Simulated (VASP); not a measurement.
VASP runs on PbSe (space group Fm-3m) share one base input (PBE GGA, plane waves, VASP's PBE PAW potentials (set 64)) and change the settings named in each case.

### KPOINTS
```
Automatic mesh
0
Gamma
5 5 5
0 0 0
```

### INCAR
```
SYSTEM = PbSe
PREC = Accurate; ENCUT = 300; LREAL = .False.
LASPH = .True.
EDIFF = 1E-6; NELM = 100; ALGO = Normal
LMAXMIX = 4
ISMEAR = -1; SIGMA = 0.02
GGA = PE
ISIF = 2
LWAVE = .False.; LCHARG = .False.
```

**POSCAR**
```
PbSe
1
    0.0000000000     3.1359510000     3.1359510000
    3.1359510000     0.0000000000     3.1359510000
    3.1359510000     3.1359510000     0.0000000000
Pb Se
1 1
Direct
  0.0000000000   0.0000000000   0.0000000000
  0.5000000000   0.5000000000   0.5000000000
```

POTCAR, in this order: Pb_d Se (PBE.64 set). Program: vasp_std.

```csv
change,E(σ→0) (eV/atom),pressure (GPa),−TS (eV)
base run,-4.0995,-1.59,0.0000
GGA = PS,-4.4338,[?],0.0000
"GGA_COMPAT = .FALSE., LNONCOLLINEAR = .TRUE., LSORBIT = .TRUE., MAGMOM = 0.0 0.0 0.0 0.0 0.0 0.0, program vasp_ncl",-4.3062,-1.73,0.0000
KPOINTS 2×2×2 Γ-centred mesh,-3.4216,4.98,-0.0003
```

Task: Fill in the missing entries.

Result: 
- GGA = PS, pressure (GPa): -4.10

Energies of different potentials or functionals have different zeros.  Unless said otherwise, spin-orbit coupling is left out, though it shifts the bands of the heavy elements here. At 300 eV the pressure can carry a Pulay error.

Left out are runs that ran out of time, are held back, or changed the cell or the kind of run, fixed moments of cells without a moment, rows past the twelfth, gaps on odd meshes, pressures of charged cells and columns that move by less than the noise.

The structure comes from a computed database's PbSe entry; how it stands against other phases isn't given here. The cell was not relaxed at this level, its lattice was scaled by up to 2.5 %.
